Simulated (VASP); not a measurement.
Given:

```
CELL_PARAMETERS angstrom
      3.73346     0.00000     0.00000
     -1.86673     3.23327     0.00000
      0.00000     0.00000     6.10995
ATOMIC_POSITIONS crystal
  Zr 0.00000 0.00000 0.00000
  S  0.66667 0.33333 0.76209
  S  0.33333 0.66667 0.23791
```

These are PBE GGA, VASP's PBE PAW potentials (set 64) (plane waves; VASP) values and carry that method's errors. ZrS2 is layered and no dispersion correction is used, so the layer spacing, and with it c, is weakly determined and tends to come out too long. Run with 300 eV cut-off, 10×10×6 Γ-centred mesh, Gaussian smearing of 0.010 eV, potentials Zr_sv S.

At this cut-off the stress carries a Pulay error, which pulls relaxed volumes low.

Task: The ions, cell shape and volume are relaxed. Which structure does the run end with?

Result: 
```
CELL_PARAMETERS angstrom
      3.67860     0.00000     0.00000
     -1.83930     3.18576     0.00000
      0.00000     0.00000     6.21287
ATOMIC_POSITIONS crystal
  Zr 0.00000 0.00000 0.00000
  S  0.66667 0.33333 0.76637
  S  0.33333 0.66667 0.23363
```
Space group P-3m1 (164), at a tolerance of 0.03 Å.

Task: How do energy and volume change from the first to the last step?

Result: The energy (σ→0) changes by -8.0 meV/atom and the volume by -1.3 %, in 24 ionic steps.

```
step  E(σ→0) (eV)  max force (eV/Å)  pressure (GPa)  volume (Å³)
----  -----------  ----------------  --------------  -----------
1        -21.4043             0.298           -2.67        73.76
2        -21.3977             0.504            3.56        69.47
3        -21.4253             0.059            0.04        71.71
4        -21.4253             0.067            0.10        71.67
5        -21.4269             0.019            0.09        71.64
6        -21.4274             0.020            0.08        71.62
7        -21.4274             0.018            0.08        71.62
8        -21.4273             0.001            0.08        71.63
9        -21.4274             0.017            0.09        71.62
10       -21.4275             0.031           -0.04        71.76
11       -21.4275             0.037           -0.06        71.83
12       -21.4274             0.051           -0.21        71.96
13       -21.4275             0.041           -0.13        71.87
14       -21.4275             0.039           -0.13        71.85
15       -21.4275             0.038           -0.12        71.84
16       -21.4275             0.038           -0.10        71.86
17       -21.4276             0.035           -0.10        71.93
18       -21.4277             0.031           -0.11        72.07
19       -21.4279             0.023           -0.13        72.34
20       -21.4280             0.005           -0.16        72.89
21       -21.4281             0.037            0.21        72.69
22       -21.4281             0.017            0.05        72.78
23       -21.4281             0.015            0.02        72.80
24       -21.4282             0.002           -0.02        72.81
```

The structure comes from a computed database's ZrS2 entry; how it stands against other phases isn't given here. This run relaxes it. Symmetry was kept, so distortions that lower it aren't found. The run is one of a series of settings (EDIFFG = -0.01, IBRION = 2, ISIF = 3, NSW = 50 against the base run), some of them coarse on purpose.
